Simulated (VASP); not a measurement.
## AlP (space group F-43m): computed properties

Method: SCAN meta-GGA, VASP's PBE PAW potentials (set 64) (plane waves; VASP).

```
Quantity                                                                        Result
---------------------------------------------  ---------------------------------------
space group                                                                F-43m (216)
cell                                           a = b = c = 5.465 Å, α = β = γ = 90.00°
volume per atom                                                         20.40 Å^3/atom
band gap (over mesh and band path)                                             1.91 eV
smallest direct gap (over mesh and band path)                                  3.95 eV
band-edge character                                                   indirect, Γ to X
density                                                                     2.36 g/cm³
mean ε∞ (independent particles)                                                   7.67
```

```
AlP
1.0
    0.00000     2.73227     2.73227
    2.73227     0.00000     2.73227
    2.73227     2.73227     0.00000
Al P
1 1
Direct
  0.00000   0.00000   0.00000
  0.25000   0.25000   0.25000
```

The structure comes from a measured AlP entry (F-43m) of the Crystallography Open Database, whose conditions weren't checked. It was relaxed first. Symmetry was kept, so distortions that lower it aren't found.
